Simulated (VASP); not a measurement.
A convergence study with VASP on InAs (zinc blende): one setting is varied, all else stays as given below, so the limit is that of these other settings.

```
InAs
1.0
    0.00000     3.03000     3.03000
    3.03000     0.00000     3.03000
    3.03000     3.03000     0.00000
In As
1 1
Cartesian
  0.00000   0.00000   0.00000
  1.51500   1.51500   1.51500
```

Method: PBEsol GGA, VASP's PBE PAW potentials (set 64) (plane waves; VASP). The tightest run used: 550 eV cut-off, 17×17×17 Γ-centred mesh, Gaussian smearing of 0.050 eV, potentials In_d As.

```tsv
setting	E (eV/atom)	pressure (GPa)	irreducible k-points
1×1×1 mesh	3.0506	65.50	1
2×2×2 mesh	-3.2549	8.41	3
3×3×3 mesh	-4.0091	2.69	4
4×4×4 mesh	-4.1730	1.43	8
```

Q: These are the cheaper rows. Estimate the results at 17×17×17 mesh, and how far the last row shown lies from them.

A: 
```
quantity        tightest run  last row shown is off by
--------------  ------------  ------------------------
E (eV/atom)          -4.2443                    0.0714
pressure (GPa)          0.86                      0.57
```

The compound is InAs in the zinc blende structure. The cell was not relaxed at this level.
